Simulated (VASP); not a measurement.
Computed with PBE GGA, VASP's PBE PAW potentials (set 64) (plane waves; VASP).

VASP input:

**INCAR**
```
ISIF  =  3   # ions, shape and volume
PREC  =  Accurate
EDIFF  =  1E-6   # SCF stop (eV)
LASPH  =  T   # aspherical one-centre terms
IBRION  =  2   # conjugate gradients
PSTRESS  =  300   # kbar
SIGMA  =  0.1
EDIFFG  =  -0.02   # ionic stop
LMAXMIX  =  6   # l cut-off of mixed one-centre charges
ENCUT  =  500   # plane-wave cut-off (eV)
GGA  =  PE   # PBE
LCHARG  =  F
LREAL  =  F
LWAVE  =  F
NSW  =  40   # most ionic steps
ISMEAR  =  1
NELM  =  100   # most electronic steps
ALGO  =  Normal
SYSTEM  =  AuAl2
```

File KPOINTS:
```
K-points
0
Gamma
9 9 9
0 0 0
```

File POSCAR:
```
AuAl2
1
   -0.0000000000     2.8475158030     2.8475158030
    2.8475158030     0.0000000000     2.8475158030
    2.8475158030     2.8475158030    -0.0000000000
Al Au
2 1
Direct
  0.2500000000   0.2500000000   0.2500000000
  0.7500000000   0.7500000000   0.7500000000
  1.0000000000   0.0000000000   1.0000000000
```

POTCAR, in this order: Al Au (PBE.64 set). Program: vasp_std.

Output

### OSZICAR
```
       N       E                     dE             d eps       ncg     rms          rms(c)
DAV:   1     0.623014798534E+02    0.62301E+02   -0.72641E+03   880   0.115E+03
DAV:   2    -0.109086260755E+02   -0.73210E+02   -0.67531E+02   928   0.214E+02
DAV:   3    -0.127654304953E+02   -0.18568E+01   -0.18148E+01  1072   0.326E+01
DAV:   4    -0.127805441962E+02   -0.15114E-01   -0.15098E-01   956   0.340E+00
DAV:   5    -0.127807528715E+02   -0.20868E-03   -0.20867E-03  1076   0.428E-01    0.112E+01
DAV:   6    -0.113876473990E+02    0.13931E+01   -0.65055E+00   960   0.295E+01    0.416E+00
DAV:   7    -0.113151023704E+02    0.72545E-01   -0.23665E-01   920   0.564E+00    0.212E+00
DAV:   8    -0.112788072877E+02    0.36295E-01   -0.16832E-02   980   0.116E+00    0.398E-01
DAV:   9    -0.112780623008E+02    0.74499E-03   -0.20854E-03   980   0.553E-01    0.189E-01
DAV:  10    -0.112781671663E+02   -0.10487E-03   -0.18907E-04   924   0.124E-01    0.314E-02
DAV:  11    -0.112781586664E+02    0.84999E-05   -0.45054E-06  1032   0.193E-02    0.104E-02
DAV:  12    -0.112781597393E+02   -0.10729E-05   -0.21850E-06   892   0.118E-02    0.348E-03
DAV:  13    -0.112781599492E+02   -0.20994E-06   -0.18014E-07   492   0.521E-03
   1 F= -.26316848E+01 E0= -.26320487E+01  d E =-.263168E+01
```

**OUTCAR**
```
------------------------ aborting loop because EDIFF is reached ----------------------------------------
  FORCE on cell =-STRESS in cart. coord.  units (eV):
  Direction    XX          YY          ZZ          XY          YZ          ZX
  --------------------------------------------------------------------------------------
  Total        8.6454875      8.6454875      8.6454875      0.0000000      0.0000000      0.0000000
  in kB      299.9657312    299.9657312    299.9657312      0.0000000      0.0000000      0.0000000
  external PRESSURE =      -0.0342688 kB  Pullay stress =     300.0000000 kB
  volume of cell :       46.18
      direct lattice vectors                 reciprocal lattice vectors
     0.000000000  2.847515803  2.847515803    -0.175591651  0.175591651  0.175591651
     2.847515803  0.000000000  2.847515803     0.175591651 -0.175591651  0.175591651
     2.847515803  2.847515803  0.000000000     0.175591651  0.175591651 -0.175591651
 POSITION                                       TOTAL-FORCE (eV/Angst)
 -----------------------------------------------------------------------------------
      1.42376      1.42376      1.42376        -0.000000     -0.000000     -0.000000
      4.27127      4.27127      4.27127         0.000000      0.000000      0.000000
      0.00000      0.00000      0.00000        -0.000000     -0.000000     -0.000000
 -----------------------------------------------------------------------------------
    total drift:                                0.000000     -0.000000     -0.000000
  FREE ENERGIE OF THE ION-ELECTRON SYSTEM (eV)
  ---------------------------------------------------
  free  energy   TOTEN  =       -11.2781599492 eV

  energy  without entropy=      -11.2792515107  energy(sigma->0) =      -11.27852380
  enthalpy is  TOTEN    =        -2.6316848134 eV   P V=        8.6464751358

 reached required accuracy - stopping structural energy minimisation
```
(Selected blocks of OUTCAR.)

File OUTCAR:
```
 val. band max:        9.6655422611   @ k =  -0.3333   0.2222   0.0000

 cond. band min:       9.7848061344   @ k =  -0.4444   0.1111   0.0000


 Fermi energy:         9.7433585509

 k-point     1 :       0.0000    0.0000    0.0000
  band No.  band energies     occupation
      1      -2.0106      2.00000
      2       2.2191      2.00000
      3       2.2191      2.00000
      4       2.2191      2.00000
      5       3.3482      2.00000
      6       3.3482      2.00000
      7      12.7409      0.00000
      8      12.7409      0.00000
      9      12.7409      0.00000
     10      13.1767      0.00000
     11      14.4292      0.00000
     12      14.4292      0.00000

 k-point     2 :       0.1111    0.0000    0.0000
  band No.  band energies     occupation
      1      -1.8277      2.00000
      2       2.1685      2.00000
      3       2.2681      2.00000
      4       2.2681      2.00000
      5       3.3374      2.00000
      6       3.3374      2.00000
      7      10.7513     -0.00000
      8      12.2595      0.00000
      9      12.2595      0.00000
     10      13.2438      0.00000
     11      15.0018      0.00000
     12      15.0018      0.00000

 k-point     3 :       0.2222    0.0000    0.0000
  band No.  band energies     occupation
      1      -1.3008      2.00000
      2       2.0646      2.00000
      3       2.3787      2.00000
      4       2.3787      2.00000
      5       3.3387      2.00000
      6       3.3387      2.00000
      7       8.1784      2.00000
      8      11.4055     -0.00000
      9      11.4055     -0.00000
     10      13.4326      0.00000
     11      14.7583      0.00000
     12      14.7583      0.00000

 k-point     4 :       0.3333    0.0000    0.0000
  band No.  band energies     occupation
      1      -0.5314      2.00000
      2       2.0481      2.00000
      3       2.4652      2.00000
      4       2.4652      2.00000
      5       3.4101      2.00000
      6       3.4101      2.00000
...
```

Unless said otherwise, spin-orbit coupling is left out, though it shifts the bands of the heavy elements here.

The compound is AuAl2 in the fluorite structure. It was relaxed first under an external pressure of 30 GPa. The electron count is odd and the run is not spin-polarised, which forces a metal.
